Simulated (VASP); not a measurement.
VASP ran on this input.

POSCAR:
```
Bi
1
    4.2491360000    -2.3205000000     0.0000000000
    4.2491360000     2.3205000000     0.0000000000
    2.9818850000     0.0000000000     3.8142160000
Bi
2
Direct
  0.2340000000   0.2340000000   0.2340000000
  0.7660000000   0.7660000000   0.7660000000
```

### KPOINTS
```
Automatic mesh
0
Monkhorst-Pack
7 6 3
0 0 0
```

### INCAR
```
SYSTEM = Bi
PREC = Accurate
ENCUT = 400
EDIFF = 1E-6
NELM = 100
ALGO = Normal
LREAL = .FALSE.
LASPH = .TRUE.
ISMEAR = 1
SIGMA = 0.1
GGA = PE
LMAXMIX = 4
LWAVE = .FALSE.
LCHARG = .FALSE.
ISIF = 2
```

POTCAR, in this order: Bi_d (PBE.64 set). Program: vasp_std.

### Question
Does this input run properly? What does VASP do?

### Answer
There is a fault: the mesh has unequal divisions along equivalent axes and breaks the lattice's symmetry. The run ends without an error. Against the sound run, the energy per atom (σ→0) rises by 0.019 eV/atom; the pressure rises by 0.16 GPa; the largest force falls by 0.052 eV/Å.

standard output:
```
 POSCAR found type information on POSCAR Bi
 POSCAR found :  1 types and       2 ions
 Reading from existing POTCAR
 Reading from existing POTCAR
 LDA part: xc-table for (Slater+PW92), standard interpolation

 -----------------------------------------------------------------------------
|                                                                             |
|           W    W    AA    RRRRR   N    N  II  N    N   GGGG   !!!           |
|           W    W   A  A   R    R  NN   N  II  NN   N  G    G  !!!           |
|           W    W  A    A  R    R  N N  N  II  N N  N  G       !!!           |
|           W WW W  AAAAAA  RRRRR   N  N N  II  N  N N  G  GGG   !            |
|           WW  WW  A    A  R   R   N   NN  II  N   NN  G    G                |
|           W    W  A    A  R    R  N    N  II  N    N   GGGG   !!!           |
|                                                                             |
|     Your reciprocal lattice and k-lattice belong to different lattice       |
|     classes:                                                                |
|                                                                             |
|        The reciprocal lattice is rhombohedral (trigonal),                   |
|        whereas your k-lattice is triclinic.                                 |
|                                                                             |
|     Results are often still useful ...                                      |
|                                                                             |
 -----------------------------------------------------------------------------

 POSCAR, INCAR and KPOINTS ok, starting setup
 WAVECAR not read
 entering main loop
       N       E                     dE             d eps       ncg     rms          rms(c)
DAV:   1     0.272122335263E+03    0.27212E+03   -0.14645E+04  2418   0.157E+03
DAV:   2     0.141028820037E+02   -0.25802E+03   -0.25407E+03  2415   0.411E+02
DAV:   3    -0.700306051236E+01   -0.21106E+02   -0.20705E+02  2754   0.145E+02
DAV:   4    -0.771770769751E+01   -0.71465E+00   -0.71323E+00  2690   0.297E+01
DAV:   5    -0.774965920496E+01   -0.31952E-01   -0.31950E-01  3191   0.548E+00    0.103E+00
DAV:   6    -0.774927111966E+01    0.38809E-03   -0.17424E-02  3009   0.150E+00    0.629E-01
DAV:   7    -0.775041451682E+01   -0.11434E-02   -0.13039E-02  2674   0.144E+00    0.108E-01
DAV:   8    -0.775057570508E+01   -0.16119E-03   -0.16421E-03  2598   0.520E-01    0.221E-02
DAV:   9    -0.775059855310E+01   -0.22848E-04   -0.62942E-05  3144   0.695E-02    0.106E-02
DAV:  10    -0.775059851507E+01    0.38036E-07   -0.75010E-06  2030   0.205E-02
   1 F= -.77505985E+01 E0= -.77505128E+01  d E =-.257150E-03
```

OUTCAR:
```
------------------------ aborting loop because EDIFF is reached ----------------------------------------
  FORCE on cell =-STRESS in cart. coord.  units (eV):
  Direction    XX          YY          ZZ          XY          YZ          ZX
  --------------------------------------------------------------------------------------
  Total       -0.2026384     -0.6090346     -0.5641744      0.0000000      0.0000000      0.1350229
  in kB       -4.3163312    -12.9728408    -12.0172876      0.0000000      0.0000000      2.8760767
  external PRESSURE =      -9.7688199 kB  Pullay stress =       0.0000000 kB
  volume of cell :       75.22
      direct lattice vectors                 reciprocal lattice vectors
     4.249136000 -2.320500000  0.000000000     0.117670981 -0.215470804 -0.091993042
     4.249136000  2.320500000  0.000000000     0.117670981  0.215470804 -0.091993042
     2.981885000  0.000000000  3.814216000     0.000000000  0.000000000  0.262177076
 POSITION                                       TOTAL-FORCE (eV/Angst)
 -----------------------------------------------------------------------------------
      2.68636      0.00000      0.89253        -0.041941      0.000000     -0.013935
      8.79380      0.00000      2.92169         0.041941      0.000000      0.013935
 -----------------------------------------------------------------------------------
    total drift:                               -0.000000     -0.000000     -0.000000
  FREE ENERGIE OF THE ION-ELECTRON SYSTEM (eV)
  ---------------------------------------------------
  free  energy   TOTEN  =        -7.7505985151 eV

  energy  without entropy=       -7.7503413653  energy(sigma->0) =       -7.75051280
```
(Selected blocks of OUTCAR.)

To mend it, correct KPOINTS.
**KPOINTS**
```
Automatic mesh
0
Gamma
7 7 7
0 0 0
```
The mended run (PBE GGA, plane waves, VASP's PBE PAW potentials (set 64)) converges, and its OSZICAR ends with
```
   1 F= -.77875073E+01 E0= -.77877679E+01  d E =0.781873E-03
```

The compound is Bi in the a7 structure. The cell was not relaxed at this level.
